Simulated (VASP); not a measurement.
Level of theory: PBE GGA, VASP's PBE PAW potentials (set 64) (plane waves; VASP).

VASP ran on this input, a hypothetical ordered 16-atom cell that models the zinc-blende CdTe-HgTe alloy.

**KPOINTS**
```
K-points
0
gamma
 4 4 4
0 0 0
```

POSCAR:
```
Cd3Hg5Te8
1
   -0.0005994235     6.6538660787     6.6538660787
    6.6532666552     0.0000000000     6.6532666552
    6.6532666552     6.6532666552     0.0000000000
Hg Te Cd
5 8 3
Direct
  0.0000503477   0.9999963210   0.9999963210
  0.0000503477   0.9999963210   0.4999570104
  0.0000503477   0.4999570104   0.9999963210
  0.0000928181   0.4999690606   0.4999690606
  0.4999378703   0.0000207099   0.0000207099
  0.1250024748   0.1249991751   0.1249991751
  0.1252868653   0.1249023676   0.6249053836
  0.1252868653   0.6249053836   0.1249023676
  0.1252868653   0.6249053836   0.6249053836
  0.6247527171   0.1252464213   0.1252464213
  0.6247527171   0.1252464213   0.6247544404
  0.6247527171   0.6247544404   0.1252464213
  0.6245602406   0.6251465865   0.6251465865
  0.5000456020   0.9999660738   0.4999941621
  0.5000456020   0.4999941621   0.9999660738
  0.5000456020   0.4999941621   0.4999941621
```

### INCAR
```
LWAVE = .FALSE.
SYSTEM = Cd3Hg5Te8
PREC = Accurate
IBRION = 2   ! conjugate gradients
NELM = 100   ! most electronic steps
EDIFF = 1E-6   ! SCF stop (eV)
SIGMA = 0.1   ! width (eV)
LREAL = Auto
NSW = 60
GGA = PE
LASPH = .TRUE.   ! aspherical one-centre terms
ENCUT = 400   ! plane-wave cut-off (eV)
LMAXMIX = 6   ! l cut-off of mixed one-centre charges
ISMEAR = 1   ! Methfessel-Paxton
ALGO = Normal   ! blocked Davidson
ISIF = 3   ! ions, shape and volume
LCHARG = .FALSE.
EDIFFG = -0.02   ! ionic stop
```

POTCAR, in this order: Hg Te Cd (PBE.64 set). Program: vasp_std.

Output

### OSZICAR
```
       N       E                     dE             d eps       ncg     rms          rms(c)
DAV:   1     0.852781100533E+03    0.85278E+03   -0.54302E+04  2236   0.117E+03
DAV:   2     0.203507953318E+02   -0.83243E+03   -0.80449E+03  2510   0.300E+02
DAV:   3    -0.332960957018E+02   -0.53647E+02   -0.53031E+02  2552   0.751E+01
DAV:   4    -0.343248218347E+02   -0.10287E+01   -0.10258E+01  2562   0.932E+00
DAV:   5    -0.343420024347E+02   -0.17181E-01   -0.17177E-01  2532   0.130E+00    0.168E+01
DAV:   6    -0.326741480867E+02    0.16679E+01   -0.42629E+00  2438   0.113E+01    0.135E+01
DAV:   7    -0.326474811141E+02    0.26667E-01   -0.17103E+00  2366   0.358E+00    0.517E+00
DAV:   8    -0.326362266049E+02    0.11255E-01   -0.17130E-01  2382   0.218E+00    0.171E+00
DAV:   9    -0.326377751893E+02   -0.15486E-02   -0.18499E-02  2394   0.734E-01    0.572E-01
DAV:  10    -0.326374206157E+02    0.35457E-03   -0.33061E-03  2420   0.267E-01    0.149E-01
DAV:  11    -0.326375107736E+02   -0.90158E-04   -0.12293E-03  2450   0.137E-01    0.573E-02
DAV:  12    -0.326375334348E+02   -0.22661E-04   -0.15200E-04  2408   0.542E-02    0.345E-02
DAV:  13    -0.326375529241E+02   -0.19489E-04   -0.26588E-05  2356   0.249E-02    0.161E-02
DAV:  14    -0.326375646604E+02   -0.11736E-04   -0.18176E-05  2356   0.127E-02    0.658E-03
DAV:  15    -0.326375649319E+02   -0.27157E-06   -0.94659E-07  1500   0.411E-03
   1 F= -.32637565E+02 E0= -.32638545E+02  d E =-.326376E+02
       N       E                     dE             d eps       ncg     rms          rms(c)
DAV:   1    -0.327570523595E+02   -0.11949E+00   -0.25771E+00  2364   0.823E+00    0.255E+00
DAV:   2    -0.326541475419E+02    0.10290E+00   -0.30385E-01  2320   0.337E+00    0.769E-01
DAV:   3    -0.326438691085E+02    0.10278E-01   -0.34894E-02  2338   0.742E-01    0.772E-01
DAV:   4    -0.326422492879E+02    0.16198E-02   -0.35995E-03  2370   0.236E-01    0.189E-01
DAV:   5    -0.326417693292E+02    0.47996E-03   -0.21491E-03  2444   0.228E-01    0.111E-01
DAV:   6    -0.326417908201E+02   -0.21491E-04   -0.14782E-04  2346   0.577E-02    0.709E-02
DAV:   7    -0.326417847164E+02    0.61037E-05   -0.35964E-05  2508   0.264E-02    0.244E-02
DAV:   8    -0.326417886327E+02   -0.39163E-05   -0.11676E-05  2392   0.109E-02    0.103E-02
DAV:   9    -0.326417887139E+02   -0.81245E-07   -0.46779E-07  1322   0.278E-03
   2 F= -.32641789E+02 E0= -.32642726E+02  d E =-.422378E-02
       N       E                     dE             d eps       ncg     rms          rms(c)
DAV:   1    -0.326445496842E+02   -0.27611E-02   -0.58533E-02  2368   0.125E+00    0.393E-01
DAV:   2    -0.326422494789E+02    0.23002E-02   -0.67647E-03  2326   0.504E-01    0.121E-01
DAV:   3    -0.326420069419E+02    0.24254E-03   -0.76473E-04  2344   0.111E-01    0.120E-01
DAV:   4    -0.326419490940E+02    0.57848E-04   -0.81996E-05  2376   0.334E-02    0.291E-02
DAV:   5    -0.326419296383E+02    0.19456E-04   -0.49529E-05  2444   0.348E-02    0.169E-02
DAV:   6    -0.326419287981E+02    0.84015E-06   -0.32726E-06  1622   0.899E-03
   3 F= -.32641929E+02 E0= -.32642873E+02  d E =-.436387E-02
       N       E                     dE             d eps       ncg     rms          rms(c)
DAV:   1    -0.326420064466E+02   -0.76808E-04   -0.17370E-03  2384   0.213E-01    0.679E-02
DAV:   2    -0.326419371454E+02    0.69301E-04   -0.20795E-04  2326   0.881E-02    0.218E-02
DAV:   3    -0.326419288269E+02    0.83185E-05   -0.23762E-05  2388   0.193E-02    0.215E-02
DAV:   4    -0.326419248120E+02    0.40149E-05   -0.26190E-06  1696   0.606E-03    0.507E-03
DAV:   5    -0.326419231349E+02    0.16772E-05   -0.15003E-06  1244   0.620E-03    0.276E-03
DAV:   6    -0.326419228410E+02    0.29386E-06   -0.21164E-07  1232   0.218E-03
   4 F= -.32641923E+02 E0= -.32642868E+02  d E =-.435791E-02
       N       E                     dE             d eps       ncg     rms          rms(c)
DAV:   1    -0.326420680260E+02   -0.14489E-03   -0.11857E-02  2296   0.305E-01    0.371E-02
DAV:   2    -0.326420840493E+02   -0.16023E-04   -0.26324E-04  2478   0.458E-02    0.175E-02
DAV:   3    -0.326420822047E+02    0.18446E-05   -0.62810E-06  2186   0.881E-03    0.113E-02
DAV:   4    -0.326420809707E+02    0.12340E-05   -0.16203E-06  1470   0.480E-03    0.353E-03
DAV:   5    -0.326420807754E+02    0.19538E-06   -0.50455E-07  1280   0.250E-03
   5 F= -.32642081E+02 E0= -.32643029E+02  d E =-.157934E-03
```

OUTCAR:
```
------------------------ aborting loop because EDIFF is reached ----------------------------------------
  FORCE on cell =-STRESS in cart. coord.  units (eV):
  Direction    XX          YY          ZZ          XY          YZ          ZX
  --------------------------------------------------------------------------------------
  Total       -0.0172116     -0.0172116     -0.0172116      0.0100368     -0.0100368      0.0100368
  in kB       -0.0471735     -0.0471735     -0.0471735      0.0275089     -0.0275089      0.0275089
  external PRESSURE =      -0.0471735 kB  Pullay stress =       0.0000000 kB
  volume of cell :      584.57
      direct lattice vectors                 reciprocal lattice vectors
     0.000481308  6.636185692  6.636185692    -0.075347218  0.075347218  0.075347218
     6.636667000  0.000000000  6.636667000     0.075341754 -0.075341754  0.075336290
     6.636667000  6.636667000  0.000000000     0.075341754  0.075336290 -0.075341754
 POSITION                                       TOTAL-FORCE (eV/Angst)
 -----------------------------------------------------------------------------------
     13.27326      6.63695      6.63695        -0.000152     -0.001601     -0.001601
      9.95472      3.31840      6.63695         0.001601      0.000152     -0.001601
      9.95472      6.63695      3.31840         0.001601     -0.001601      0.000152
      6.63626      3.31874      3.31874         0.001256     -0.001256     -0.001256
      0.00041      3.31792      3.31792        -0.002060      0.002060      0.002060
      1.65946      1.65887      1.65887         0.002371     -0.002371     -0.002371
      4.97530      4.97971      1.66103        -0.007102      0.007102      0.003822
      4.97530      1.66103      4.97971        -0.007102      0.003822      0.007102
      8.29397      4.97971      4.97971        -0.003822      0.007102      0.007102
      1.66526      4.97729      4.97729         0.015834     -0.000311     -0.000311
      4.97771      8.28974      4.97729         0.000311     -0.015834     -0.000311
      4.97771      4.97729      8.28974         0.000311     -0.000311     -0.015834
      8.29966      8.29201      8.29201         0.010104     -0.010104     -0.010104
      9.95425      6.63742      9.95483        -0.006627      0.006627     -0.000104
      9.95425      9.95483      6.63742        -0.006627     -0.000104      0.006627
      6.63684      6.63742      6.63742         0.000104      0.006627      0.006627
 -----------------------------------------------------------------------------------
    total drift:                               -0.006715      0.006706      0.006706
  FREE ENERGIE OF THE ION-ELECTRON SYSTEM (eV)
  ---------------------------------------------------
  free  energy   TOTEN  =       -32.6420807754 eV

  energy  without entropy=      -32.6449245451  energy(sigma->0) =      -32.64302870

 reached required accuracy - stopping structural energy minimisation
```
(Selected blocks of OUTCAR.)

CONTCAR:
```
Cd3Hg5Te8
   1.00000000000000
     0.0004813076470016    6.6361856919881470    6.6361856919881470
     6.6366669996351471    0.0000000000000000    6.6366669996351471
     6.6366669996351471    6.6366669996351471    0.0000000000000000
  Hg              Te              Cd
     5     8     3
Direct
     0.0000474466204459    0.9999946959466086    0.9999946959466086
     0.0000474466204459    0.9999946959466086    0.4999631615863318
     0.0000474466204459    0.4999631615863318    0.9999946959466086
     0.0000909865699557    0.4999696711100166    0.4999696711100166
     0.4999606495762630    0.0000131168079123    0.0000131168079123
     0.1249474135431665    0.1250175288522784    0.1250175288522784
     0.1254864519909736    0.1248038343871586    0.6248548568609348
     0.1254864519909736    0.6248548568609348    0.1248038343871586
     0.1254864519909736    0.6248548568609348    0.6248548568609348
     0.6245774777015087    0.1254361063003541    0.1254361063003541
     0.6245774777015087    0.1254361063003541    0.6245503097977777
     0.6245774777015087    0.6245503097977777    0.1254361063003541
     0.6242026896275392    0.6252657701574874    0.6252657701574874
     0.5001547106147594    0.9998561051465358    0.4999945921193560
     0.5001547106147594    0.4999945921193560    0.9998561051465358
     0.5001547106147594    0.4999945921193560    0.4999945921193560
```

**OUTCAR**
```
 val. band max:        1.9666383604   @ k =   0.2500   0.0000   0.0000

 cond. band min:       2.0865122401   @ k =   0.0000   0.0000   0.0000


 Fermi energy:         2.0849022822

 k-point     1 :       0.0000    0.0000    0.0000
  band No.  band energies     occupation
      1      -9.1353      2.00000
      2      -8.7228      2.00000
      3      -8.6912      2.00000
      4      -8.6912      2.00000
      5      -8.6853      2.00000
      6      -8.5545      2.00000
      7      -8.5545      2.00000
      8      -8.5509      2.00000
      9      -6.1587      2.00000
     10      -6.1587      2.00000
     11      -6.1215      2.00000
     12      -6.0552      2.00000
     13      -6.0552      2.00000
     14      -6.0546      2.00000
     15      -6.0162      2.00000
     16      -6.0162      2.00000
     17      -6.0142      2.00000
     18      -6.0028      2.00000
     19      -6.0028      2.00000
     20      -5.9872      2.00000
     21      -5.9220      2.00000
     22      -5.9220      2.00000
     23      -5.7785      2.00000
     24      -4.6390      2.00000
     25      -4.6390      2.00000
     26      -4.6014      2.00000
     27      -4.5325      2.00000
     28      -4.5325      2.00000
     29      -4.4948      2.00000
     30      -4.4775      2.00000
     31      -4.4775      2.00000
     32      -4.4159      2.00000
     33      -4.4159      2.00000
     34      -4.4091      2.00000
     35      -4.3060      2.00000
     36      -4.2792      2.00000
     37      -4.2792      2.00000
     38      -4.2590      2.00000
     39      -4.2590      2.00000
     40      -4.2330      2.00000
     41      -4.2254      2.00000
     42      -4.2254      2.00000
     43      -4.2058      2.00000
     44      -4.1750      2.00000
     45      -4.1750      2.00000
     46      -4.0294      2.00000
     47      -4.0294      2.00000
     48      -3.9370      2.00000
     49      -2.8277      2.00000
     50      -2.7947      2.00000
     51      -2.7947      2.00000
...
```

The two band edges that VASP prints aren't a band gap here: at this level and on this mesh the cell is a metal with zero gap. Spin-orbit coupling is left out, though it shifts the bands of the heavy elements here.
